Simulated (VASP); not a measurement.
# PbS: constrained RPA: how the levels kept from screening move one pair's Coulomb integrals

PbS, molecule in box, 2 atoms in the cell. PBE, constrained RPA for the effective Coulomb interaction; PAW potentials S_GW, Pb_d_GW (PBE set).

Room added around the molecule (Å): 8; Target states: HOMO-1 to LUMO+1; Empty bands asked for: 198; Cutoff of the response function (eV): 80.

## Input

INCAR.step1:
```
  ALGO = Normal
  EDIFF = 1E-7
  ENCUT = 350
  GGA = PE
  ISMEAR = -1
  LASPH = T
  LCHARG = F
  LWAVE = T
  NELM = 150
  PREC = Accurate
  SIGMA = 0.02
```

INCAR.step2, as INCAR.step1 but for:
```
- NELM = 150
+ LOPTICS = T
+ NBANDS = 209
+ NELM = 40
+ NELMIN = 12
```

INCAR.step3:
```
  ALGO = CRPA
  ENCUT = 350
  ENCUTGW = 80
  GGA = PE
  ISMEAR = -1
  LASPH = T
  LCHARG = F
  LOCALIZED_BASIS = BLOCH
  LWAVE = F
  NBANDS = 212
  NTARGET_STATES = 10 11 12 13
  PREC = Accurate
  PRECFOCK = Fast
  SIGMA = 0.02
```

INCAR.step4, as INCAR.step3 but for:
```
+ NCRPA_BANDS = 10 11 12 13
```

INCAR.step6 changes the same tag again: NCRPA_BANDS = 9 10 11 12 13 14.

KPOINTS:
```
k-points
0
Gamma
  1 1 1
```

POSCAR:
```
PbS
1.0
    8.0000000000      0.0000000000      0.0000000000
    0.0000000000      8.0000000000      0.0000000000
    0.0000000000      0.0000000000     10.2900000000
S Pb
1 1
Direct
    0.5000000000      0.5000000000      0.3888793500
    0.5000000000      0.5000000000      0.6111206500
```

Commands (each step's output is kept before the next begins):
```
cat potpaw_PBE.64/S_GW/POTCAR potpaw_PBE.64/Pb_d_GW/POTCAR > POTCAR
cp INCAR.step1 INCAR
mpirun -np 4 vasp_std > vasp.out
cp INCAR.step2 INCAR
mpirun -np 4 vasp_std > vasp.out
cp INCAR.step3 INCAR
mpirun -np 4 vasp_std > vasp.out
rm WFULL*.tmp
cp INCAR.step4 INCAR
mpirun -np 4 vasp_std > vasp.out
rm WFULL*.tmp
mpirun -np 4 vasp_std > vasp.out
rm WFULL*.tmp
cp INCAR.step6 INCAR
mpirun -np 4 vasp_std > vasp.out
```

## Result

- Smallest screened Coulomb mean in the table (eV): 6.08
- Largest (eV): 6.34

The same integrals with different levels kept from screening:

| Transitions left out of the screening | Number of target states | Screened Coulomb mean (eV) | Screened exchange between states (eV) | Bare exchange between states (eV) |
|---|---|---|---|---|
| nothing | 4 | 6.08 | 0.37 | 0.86 |
| HOMO-1 to LUMO+1 (bands 10 to 13) | 4 | 6.20 | 0.56 | 0.86 |
| HOMO-2 to LUMO+2 (bands 9 to 14) | 4 | 6.34 | 0.56 | 0.86 |

Target levels:

| Band | Energy (eV) | Occupation |
|---|---|---|
| 10 | -5.40 | 1.00 |
| 11 | -5.40 | 1.00 |
| 12 | -2.42 | 0.00 |
| 13 | -2.42 | 0.00 |

VASP 6.6.1 took 53 s on 4 cores (Intel Xeon Platinum 8488C (Sapphire Rapids)), a shared host.
